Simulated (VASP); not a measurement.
Ti2BN:

```
CELL_PARAMETERS angstrom
1.47668 0.85256 5.67399
-1.47668 0.85256 5.67399
0.00000 -1.70512 5.67399
ATOMIC_POSITIONS crystal
Ti 0.27640 0.27640 0.27640
Ti 0.72360 0.72360 0.72360
B 0.00000 0.00000 0.00000
N 0.50000 0.50000 0.50000
```

The cell was built by a generator and needn't be a form met in nature.

| Property | Result |
| --- | --- |
| Program | VASP 6.6.1 |
| Task | relaxation of cell and atoms |
| Functional | PBE |
| Potentials or basis | VASP PAW PBE potentials, release 64 (Ti_sv, B, N) |
| Cutoff | 520 eV |
| k mesh | 6 × 6 × 6 |
| Occupations | gaussian, width 0.15 eV |
| Spin | no spin polarisation |

At the start: pressure 42.6 GPa; volume 10.71 Å³/atom.

Problem. How do energy, volume and symmetry change on relaxing?

Solution. Over 8 steps the energy falls by 1634.2 meV/atom and the volume is 10.47 Å³/atom (-2.3 %); space group R-3m (No. 166, to 0.05 Å).

The path:
```
step  energy change (eV)  largest force (eV/Å)  pressure (GPa)  volume (Å³)
   1              0.0000               12.1454           42.64        42.86
   2             -2.7236                0.0413          -39.95        63.00
   3             -4.3994                2.5158          -31.14        52.99
   4             -6.3654                1.9447            1.60        41.78
   5             -6.4718                0.5959           -8.08        43.57
   6             -6.4728                0.7337           -7.75        43.39
   7             -6.5179                0.4391            4.50        41.09
   8             -6.5369                0.0007            0.47        41.89
```

Final structure:
```
Ti B N
1.0
     1.53040    0.88358    5.16305
    -1.53040    0.88358    5.16305
     0.00000   -1.76715    5.16305
Ti B N
2 1 1
Cartesian
  0.0000 0.0000 3.8125
  0.0000 0.0000 11.6766
  0.0000 0.0000 0.0000
  0.0000 0.0000 7.7446
```

Caveat: the k mesh is coarse (spacing up to 0.41 Å⁻¹), so the values aren't converged; the relaxation stopped at a loose force limit of 0.08 eV/Å, so its end isn't a converged minimum.

Timing: the PBE cell relaxation behind this (4 atoms in its input) took 9.3 min of wall time on one MPI rank of Intel Xeon Platinum 8559C (Emerald Rapids). The command was `mpirun -np 1 vasp_std > vasp.out`. The host was shared, so the time is rough.
